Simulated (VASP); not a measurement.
# GdCd2N2 (P-3m1) in VASP: a series of runs

GdCd2N2 is run at these levels: PBEsol+U; tasks: single point.

Everything below comes from runs of VASP 6.6.1. Logs are shortened: lines on timing, memory, paths and dates and some standing lists are left out, and cuts for length are marked.

**1. The cell of the first run**

It takes space group P-3m1 (No. 164, trigonal). Conventional cell: a = 3.491 Å, b = 3.491 Å, c = 7.376 Å, α = 90.00°, β = 90.00°, γ = 120.00°. Gd (site symmetry -3m) has 6 N at 2.41 Å and 6 Cd at 3.24 Å within 3.3 Å. Within 3.1 Å of Cd (site symmetry 3m) lie 3 N at 2.35 Å and 3 Cd at 3.05 Å. N (site symmetry 3m) has 3 Cd at 2.35 Å and 3 Gd at 2.41 Å within 3.1 Å.

**2. Single point, PBEsol+U, collinear spin, ferromagnetic start**

The input, INCAR:

```
  ALGO = Normal
  EDIFF = 1E-7
  ENCUT = 520
  GGA = PS
  ISIF = 2
  ISMEAR = -1
  ISPIN = 2
  LASPH = T
  LCHARG = F
  LDAU = T
  LDAUJ = 0 0 0
  LDAUL = 3 -1 -1
  LDAUPRINT = 1
  LDAUTYPE = 2
  LDAUU = 3.6 0 0
  LMAXMIX = 6
  LORBIT = 11
  LREAL = F
  LWAVE = F
  MAGMOM = 6.9 0 0 0 0
  NBANDS = 38
  NELM = 150
  PREC = Accurate
  SIGMA = 0.02
```

The input, KPOINTS:

```
k-points
0
Gamma
  10 10 4
```

The input, POSCAR:

```
GdCd2N2
1.0
    3.4905893700      0.0000000000      0.0000000000
   -1.7452946800      3.0229390700      0.0000000000
    0.0000000000      0.0000000000      7.3760227500
Gd Cd N
1 2 2
Direct
    0.0000000000      0.0000000000      0.0000000000
    0.6666666700      0.3333333300      0.3445700300
    0.3333333300      0.6666666700      0.6554299700
    0.6666666700      0.3333333300      0.8206095500
    0.3333333300      0.6666666700      0.1793904500
```

Potentials or basis: VASP PAW PBE potentials, release 64 (Gd, Cd, N).

On the command line:

```sh
cat potpaw_PBE.64/Gd/POTCAR potpaw_PBE.64/Cd/POTCAR potpaw_PBE.64/N/POTCAR > POTCAR
mpirun -np 1 vasp_std > vasp.out
```

OUTCAR:

```text
EDIFF = 1E-7
   ENCUT = 520
   GGA = PS
   ISIF = 2
   ISMEAR = -1
   ISPIN = 2
   LASPH = T
   LORBIT = 11
   LREAL = F
   NELM = 150
   PREC = Accurate

 ion  position               nearest neighbor table
   1  0.000  0.000  0.000-   4 2.41   5 2.41   5 2.41   4 2.41   4 2.41   5 2.41   2 3.24   3 3.24
                             3 3.24   2 3.24   3 3.24   2 3.24
   2  0.667  0.333  0.345-   5 2.35   5 2.35   5 2.35   3 3.05   3 3.05   3 3.05   1 3.24   1 3.24
                             1 3.24
   3  0.333  0.667  0.655-   4 2.35   4 2.35   4 2.35   2 3.05   2 3.05   2 3.05   1 3.24   1 3.24
                             1 3.24
   4  0.667  0.333  0.821-   3 2.35   3 2.35   3 2.35   1 2.41   1 2.41   1 2.41
   5  0.333  0.667  0.179-   2 2.35   2 2.35   2 2.35   1 2.41   1 2.41   1 2.41

  LATTYP: Found a hexagonal cell.
 ALAT       =     3.4905893700
 C/A-ratio  =     2.1131167170

  Lattice vectors:

 A1 = (   3.4905893700,   0.0000000000,   0.0000000000)
 A2 = (  -1.7452946800,   3.0229390700,   0.0000000000)
 A3 = (   0.0000000000,   0.0000000000,   7.3760227500)

Analysis of symmetry for initial positions (statically):
=====================================================================
 Subroutine PRICEL returns:
 Original cell was already a primitive cell.

 Routine SETGRP: Setting up the symmetry group for a
 hexagonal supercell.

 Subroutine GETGRP returns: Found 12 space group operations
 (whereof 12 operations were pure point group operations)
 out of a pool of 24 trial point group operations.

The static configuration has the point symmetry D_3d.

Analysis of symmetry for dynamics (positions and initial velocities):
=====================================================================
 Subroutine PRICEL returns:
 Original cell was already a primitive cell.

 Routine SETGRP: Setting up the symmetry group for a
 hexagonal supercell.

 Subroutine GETGRP returns: Found 12 space group operations
 (whereof 12 operations were pure point group operations)
 out of a pool of 24 trial point group operations.

The dynamic configuration has the point symmetry D_3d.

Analysis of structural, dynamic, and magnetic symmetry:
=====================================================================
 Subroutine PRICEL returns:
 Original cell was already a primitive cell.

 Routine SETGRP: Setting up the symmetry group for a
 hexagonal supercell.

 Subroutine GETGRP returns: Found 12 space group operations
 (whereof 12 operations were pure point group operations)
 out of a pool of 24 trial point group operations.

The overall configuration has the point symmetry D_3d.

 Subroutine INISYM returns: Found 12 space group operations
 (whereof 12 operations are pure point group operations),
 and found     1 'primitive' translations

----------------------------------------------------------------------------------------

                                     Primitive cell

[... 134 lines left out ...]
 maximum number of plane-waves:      2152
 NGX is ok and might be reduce to    28
   NGX = 13   NGY = 13   NGZ = 27

atom =   1  type =  1  l = 3

 onsite density matrix

spin component  1

  0.9908 -0.0000  0.0000  0.0025 -0.0000  0.0000  0.0000
 -0.0000  0.9926  0.0000 -0.0000 -0.0007 -0.0000 -0.0000
  0.0000  0.0000  0.9901  0.0000  0.0000 -0.0007  0.0000
  0.0025 -0.0000  0.0000  0.9896 -0.0000  0.0000  0.0000
 -0.0000 -0.0007  0.0000 -0.0000  0.9901 -0.0000  0.0000
  0.0000 -0.0000 -0.0007  0.0000 -0.0000  0.9926 -0.0000
  0.0000 -0.0000  0.0000  0.0000  0.0000 -0.0000  0.9898

spin component  2

  0.0160 -0.0000  0.0000  0.0117 -0.0000  0.0000  0.0000
 -0.0000  0.0173  0.0000 -0.0000 -0.0036 -0.0000 -0.0000
  0.0000  0.0000  0.0081  0.0000  0.0000 -0.0036  0.0000
  0.0117 -0.0000  0.0000  0.0099 -0.0000  0.0000  0.0000
 -0.0000 -0.0036  0.0000 -0.0000  0.0081 -0.0000  0.0000
  0.0000 -0.0000 -0.0036  0.0000 -0.0000  0.0173 -0.0000
  0.0000 -0.0000  0.0000  0.0000  0.0000 -0.0000  0.0070

 occupancies and eigenvectors

  o =  0.0009  v =  0.0000  0.0000  0.0000  0.0000  0.0000  0.0000  0.0000  0.6119 -0.0000 -0.0000 -0.7909  0.0000  0.0000  0.0000      0.0000  0.0000  0.0000  0.0000  0.0000  0.0000  0.0000  0.0000  0.0000  0.0000  0.0000  0.0000  0.0000  0.0000
  o =  0.0068  v =  0.0000  0.0000  0.0000  0.0000  0.0000  0.0000  0.0000  0.0000  0.2574 -0.5719  0.0000  0.7540 -0.1953  0.0000      0.0000  0.0000  0.0000  0.0000  0.0000  0.0000  0.0000  0.0000  0.0000  0.0000  0.0000  0.0000  0.0000  0.0000
  o =  0.0068  v =  0.0000  0.0000  0.0000  0.0000  0.0000  0.0000  0.0000  0.0000  0.1953  0.7540  0.0000  0.5719  0.2574 -0.0000      0.0000  0.0000  0.0000  0.0000  0.0000  0.0000  0.0000  0.0000  0.0000  0.0000  0.0000  0.0000  0.0000  0.0000
  o =  0.0070  v =  0.0000  0.0000  0.0000  0.0000  0.0000  0.0000  0.0000  0.0000 -0.0000 -0.0000 -0.0000 -0.0000 -0.0000 -1.0000      0.0000  0.0000  0.0000  0.0000  0.0000  0.0000  0.0000  0.0000  0.0000  0.0000  0.0000  0.0000  0.0000  0.0000
  o =  0.0185  v =  0.0000  0.0000  0.0000  0.0000  0.0000  0.0000  0.0000  0.0000  0.7540  0.1953  0.0000 -0.2574 -0.5719  0.0000      0.0000  0.0000  0.0000  0.0000  0.0000  0.0000  0.0000  0.0000  0.0000  0.0000  0.0000  0.0000  0.0000  0.0000
  o =  0.0185  v =  0.0000  0.0000  0.0000  0.0000  0.0000  0.0000  0.0000 -0.0000 -0.5719  0.2574 -0.0000  0.1953 -0.7540  0.0000      0.0000  0.0000  0.0000  0.0000  0.0000  0.0000  0.0000  0.0000  0.0000  0.0000  0.0000  0.0000  0.0000  0.0000
  o =  0.0250  v =  0.0000  0.0000  0.0000  0.0000  0.0000  0.0000  0.0000 -0.7909  0.0000  0.0000 -0.6119 -0.0000 -0.0000 -0.0000      0.0000  0.0000  0.0000  0.0000  0.0000  0.0000  0.0000  0.0000  0.0000  0.0000  0.0000  0.0000  0.0000  0.0000
  o =  0.9876  v = -0.6250  0.0000  0.0000  0.7806 -0.0000 -0.0000 -0.0000  0.0000  0.0000  0.0000  0.0000  0.0000  0.0000  0.0000      0.0000  0.0000  0.0000  0.0000  0.0000  0.0000  0.0000  0.0000  0.0000  0.0000  0.0000  0.0000  0.0000  0.0000
  o =  0.9898  v = -0.0000 -0.0000 -0.0000  0.0000 -0.0000 -0.0000  1.0000  0.0000  0.0000  0.0000  0.0000  0.0000  0.0000  0.0000      0.0000  0.0000  0.0000  0.0000  0.0000  0.0000  0.0000  0.0000  0.0000  0.0000  0.0000  0.0000  0.0000  0.0000
  o =  0.9899  v = -0.0000 -0.2084  0.5833 -0.0000 -0.7690  0.1581  0.0000  0.0000  0.0000  0.0000  0.0000  0.0000  0.0000  0.0000      0.0000  0.0000  0.0000  0.0000  0.0000  0.0000  0.0000  0.0000  0.0000  0.0000  0.0000  0.0000  0.0000  0.0000
  o =  0.9899  v = -0.0000 -0.1581 -0.7690 -0.0000 -0.5833 -0.2084 -0.0000  0.0000  0.0000  0.0000  0.0000  0.0000  0.0000  0.0000      0.0000  0.0000  0.0000  0.0000  0.0000  0.0000  0.0000  0.0000  0.0000  0.0000  0.0000  0.0000  0.0000  0.0000
  o =  0.9927  v =  0.0000  0.7691  0.1580  0.0000 -0.2084 -0.5832  0.0000  0.0000  0.0000  0.0000  0.0000  0.0000  0.0000  0.0000      0.0000  0.0000  0.0000  0.0000  0.0000  0.0000  0.0000  0.0000  0.0000  0.0000  0.0000  0.0000  0.0000  0.0000
  o =  0.9927  v =  0.0000  0.5832 -0.2084  0.0000 -0.1580  0.7691 -0.0000  0.0000  0.0000  0.0000  0.0000  0.0000  0.0000  0.0000      0.0000  0.0000  0.0000  0.0000  0.0000  0.0000  0.0000  0.0000  0.0000  0.0000  0.0000  0.0000  0.0000  0.0000
  o =  0.9928  v =  0.7806 -0.0000 -0.0000  0.6250  0.0000  0.0000  0.0000  0.0000  0.0000  0.0000  0.0000  0.0000  0.0000  0.0000      0.0000  0.0000  0.0000  0.0000  0.0000  0.0000  0.0000  0.0000  0.0000  0.0000  0.0000  0.0000  0.0000  0.0000

 number of electron      51.9999997 magnetization       6.9608658

 Free energy of the ion-electron system (eV)
  ---------------------------------------------------
  ext. energy  EPLUGINS =         0.00000000
  ---------------------------------------------------
  free energy    TOTEN  =       -33.35337754 eV

  energy without entropy =      -33.35187787  energy(sigma->0) =      -33.35262771

 E-fermi :   3.4148     XC(G=0): -11.7374

 val. band max:        3.4021191018   @ k =   0.2000   0.2000   0.0000
 cond. band min:       3.4512842507   @ k =   0.3000   0.1000   0.2500
 fundamental gap:      0.0491651490
 Fermi energy:         3.4148286720

 spin component 1

 k-point     1 :       0.0000    0.0000    0.0000
  band No.  band energies     occupation
      1     -40.3704      1.00000
      2     -18.2210      1.00000
      3     -17.4686      1.00000
      4     -17.4686      1.00000
      5     -10.4864      1.00000
      6      -9.2587      1.00000
[... 1961 lines left out ...]
     37      11.1152      0.00000
     38      11.5272      0.00000

 [... further k-points ...]
[... 5 lines left out ...]
  --------------------------------------------------------------------------------------
  -------------------------------------------------------------------------------------
  Total        0.3797395      0.3797395      0.2392349      0.0000000      0.0000000     -0.0000000
  in kB        7.8171048      7.8171048      4.9247570      0.0000000      0.0000000     -0.0000000
  external PRESSURE =       6.8529889 kB  Pullay stress =       0.0000000 kB

 VOLUME and BASIS-vectors are now :
 -----------------------------------------------------------------------------
  energy-cutoff  :      520.00
  volume of cell :       77.83
      direct lattice vectors                 reciprocal lattice vectors
     3.490589370  0.000000000  0.000000000     0.286484572  0.165401944  0.000000000
    -1.745294680  3.022939070  0.000000000     0.000000000  0.330803889  0.000000000
     0.000000000  0.000000000  7.376022750     0.000000000  0.000000000  0.135574419

 POSITION                                       TOTAL-FORCE (eV/Angst)
 -----------------------------------------------------------------------------------
      0.00000      0.00000      0.00000        -0.000000      0.000000      0.000000
      1.74529      1.00765      2.54156        -0.000000     -0.000000      0.048217
     -0.00000      2.01529      4.83447         0.000000      0.000000     -0.048217
      1.74529      1.00765      6.05283         0.000000     -0.000000      0.050122
     -0.00000      2.01529      1.32319        -0.000000      0.000000     -0.050122
 -----------------------------------------------------------------------------------
    total drift:                                0.000000     -0.000000      0.000000

  FREE ENERGIE OF THE ION-ELECTRON SYSTEM (eV)
  ---------------------------------------------------
  free  energy   TOTEN  =       -33.3533775443 eV

  energy  without entropy=      -33.3518778701  energy(sigma->0) =      -33.35262771

 total charge

# of ion       s       p       d       f       tot
--------------------------------------------------
    1        2.036   5.644   0.572   7.010  15.262
    2        0.447   0.329   9.534   0.000  10.310
    3        0.447   0.329   9.534   0.000  10.310
    4        1.259   2.339   0.000   0.000   3.598
    5        1.259   2.339   0.000   0.000   3.598
--------------------------------------------------
tot          5.448  10.981  19.640   7.010  43.079

 magnetization (x)

# of ion       s       p       d       f       tot
--------------------------------------------------
    1       -0.003  -0.072   0.055   6.847   6.826
    2        0.000  -0.000   0.001   0.000   0.001
    3        0.000  -0.000   0.001   0.000   0.001
    4       -0.003  -0.034   0.000   0.000  -0.037
    5       -0.003  -0.034   0.000   0.000  -0.037
--------------------------------------------------
tot         -0.009  -0.141   0.056   6.847   6.753
```

Run time: 3.8 min. Hardware: 1 thread of Intel Xeon 6975P-C (Granite Rapids), shared host; peak memory 0.41 GiB.

What came out:

```yaml
Free_energy: -33.3534 eV
Pressure: 0.7 GPa
Largest_force: 0.050 eV/Å
Net_moment: 6.96 μB per cell
Site_moments: Gd +6.83; Cd +0.00; N -0.04 μB
Valence_electrons_inside_the_program's_atomic_spheres: Gd 15.26; Cd 10.31; N 3.60
```

Forces on the atoms (eV/Å):
```
Gd   0.000  0.000  0.000
Cd   0.000  0.000  0.048
Cd   0.000  0.000 -0.048
N    0.000  0.000  0.050
N    0.000  0.000 -0.050
```

Levels at points of the mesh, in eV from the Fermi level:
Spin up:
| k point | band 26 | band 27 | band 28 | band 29 | band 30 | band 31 | band 32 | band 33 | band 34 | band 35 |
| --- | --- | --- | --- | --- | --- | --- | --- | --- | --- | --- |
| (0.00, 0.00, 0.00) | -2.28 | -2.10 | -2.06 | -0.25 | -0.25 | 2.80 | 3.20 | 3.73 | 3.73 | 5.02 |
| (0.50, 0.00, 0.00) | -3.29 | -2.43 | -2.25 | -1.08 | 1.09 | 1.18 | 2.59 | 5.39 | 5.40 | 5.81 |
| (0.00, 0.00, 0.50) | -2.28 | -2.28 | -0.27 | -0.27 | 0.13 | 1.39 | 3.75 | 3.75 | 4.13 | 4.52 |
| (0.50, 0.00, 0.50) | -3.18 | -2.46 | -1.60 | -0.84 | -0.02 | 1.41 | 2.27 | 5.23 | 5.24 | 6.33 |
Spin down:
```
           k point  band 19  band 20  band 21  band 22  band 23  band 24  band 25  band 26  band 27  band 28
(0.00, 0.00, 0.00)    -2.14    -2.14    -1.96    -0.69    -0.69     3.13     3.16     3.44     3.76     3.76
(0.50, 0.00, 0.00)    -3.21    -2.42    -2.15    -1.25     0.96     1.26     3.02     3.48     3.61     3.64
(0.00, 0.00, 0.50)    -2.14    -2.14    -0.70    -0.70    -0.36     1.51     3.34     3.75     3.75     3.99
(0.50, 0.00, 0.50)    -3.13    -2.37    -1.88    -1.01     0.08     1.43     2.70     3.51     3.61     3.73
```

Eigenvalues of the final occupation matrices:
| site | spin | trace | eigenvalues |
| --- | --- | --- | --- |
| site 1 f | 1 | 6.94 | 0.99 0.99 0.99 0.99 0.99 0.99 0.99 |
| site 1 f | 2 | 0.08 | 0.00 0.01 0.01 0.01 0.02 0.02 0.03 |

Caveat: the PAW data sets were made with another functional, which shifts forces and pressure a little; spin-orbit coupling is left out, which moves the levels of the heavy elements; a cell with one magnetic atom can't hold antiferromagnetic order, which such compounds often take. The state reached can hang on the start; a lower one may exist.

**3. Single point, PBEsol+U, collinear spin**

The input, INCAR:

```
SYSTEM = GdCd2N2
ALGO     = Normal         ! electronic algorithm
EDIFF    = 1E-7           ! SCF threshold, eV
ENCUT    = 520            ! plane-wave cutoff, eV
GGA      = PS             ! functional
ISIF     = 2              ! what is computed and relaxed
ISMEAR   = -1             ! smearing method
ISPIN    = 2              ! spin polarisation
LASPH    = .TRUE.         ! aspherical terms in the spheres
LCHARG   = .TRUE.         ! write CHGCAR
LDAU     = .TRUE.         ! DFT+U
LDAUJ    = 0 0 0        
LDAUL    = 3 -1 -1        ! shell
LDAUPRINT= 1            
LDAUTYPE = 2            
LDAUU    = 3.6 0 0        ! U, eV
LELF     = .TRUE.         ! ELF
LMAXMIX  = 6              ! l up to which the mixer works
LORBIT   = 11             ! projections on sites
LREAL    = .FALSE.        ! projectors in reciprocal space
LVHAR    = .TRUE.       
LWAVE    = .FALSE.        ! write WAVECAR
MAGMOM   = 7.55 0 0 -0.04 -0.04 ! initial moments
NBANDS   = 38             ! bands
NELECT   = 52.1         
NELM     = 150            ! most SCF steps
PREC     = Accurate       ! precision mode
SIGMA    = 0.02           ! smearing width, eV
```

The input, KPOINTS:

```
k-points
0
G
  10 10 4
  0 0 0
```

POSCAR is that of step 2.

Potentials or basis: VASP PAW PBE potentials, release 64 (Gd, Cd, N).

On the command line:

```sh
cat potpaw_PBE.64/Gd/POTCAR potpaw_PBE.64/Cd/POTCAR potpaw_PBE.64/N/POTCAR > POTCAR
mpirun -np 1 vasp_std > vasp.out
```

It took 4.8 min on 1 thread of Intel Xeon 6975P-C (Granite Rapids), shared host; peak memory 0.41 GiB.

Results (log left out):

* Free energy: -33.0083 eV
* Largest force: 0.171 eV/Å
* Net moment: 7.01 μB per cell
* Site moments: Gd +6.83; Cd +0.01; N -0.03 μB
* Valence electrons inside the program's atomic spheres: Gd 15.27; Cd 10.32; N 3.60

Forces in eV/Å, atoms in the order of the input:
```
Gd   0.000  0.000  0.000
Cd   0.000  0.000  0.120
Cd   0.000  0.000 -0.120
N    0.000  0.000  0.171
N    0.000  0.000 -0.171
```

Levels at points of the mesh, in eV from the Fermi level:
Spin up:
| k point | band 26 | band 27 | band 28 | band 29 | band 30 | band 31 | band 32 | band 33 | band 34 | band 35 |
| --- | --- | --- | --- | --- | --- | --- | --- | --- | --- | --- |
| (0.00, 0.00, 0.00) | -2.35 | -2.17 | -2.13 | -0.32 | -0.32 | 2.71 | 3.13 | 3.63 | 3.63 | 4.93 |
| (0.50, 0.00, 0.00) | -3.37 | -2.50 | -2.33 | -1.16 | 1.03 | 1.11 | 2.50 | 5.30 | 5.31 | 5.72 |
| (0.00, 0.00, 0.50) | -2.36 | -2.36 | -0.34 | -0.34 | 0.06 | 1.30 | 3.66 | 3.66 | 4.04 | 4.43 |
| (0.50, 0.00, 0.50) | -3.25 | -2.54 | -1.67 | -0.91 | -0.09 | 1.34 | 2.18 | 5.15 | 5.16 | 6.25 |
Spin down:
```csv
k point,band 20,band 21,band 22,band 23,band 24,band 25,band 26,band 27
"(0.00, 0.00, 0.00)",-2.21,-2.01,-0.76,-0.76,3.04,3.10,3.36,3.68
"(0.50, 0.00, 0.00)",-2.48,-2.22,-1.32,0.91,1.20,2.94,3.40,3.53
"(0.00, 0.00, 0.50)",-2.21,-0.77,-0.77,-0.41,1.43,3.26,3.67,3.67
"(0.50, 0.00, 0.50)",-2.44,-1.94,-1.08,0.03,1.37,2.62,3.43,3.54
```

Eigenvalues of the final occupation matrices:
```
    site  spin  trace                         eigenvalues
site 1 f     1   6.94  0.99 0.99 0.99 0.99 0.99 0.99 0.99
site 1 f     2   0.08  0.00 0.01 0.01 0.01 0.02 0.02 0.03
```

Caveat: the cell carries a net charge on a neutralising background, which shifts energy and pressure; the cell is charged against a uniform background, so pressure and absolute levels hang on convention; the PAW data sets were made with another functional, which shifts forces and pressure a little; spin-orbit coupling is left out, which moves the levels of the heavy elements; a cell with one magnetic atom can't hold antiferromagnetic order, which such compounds often take.
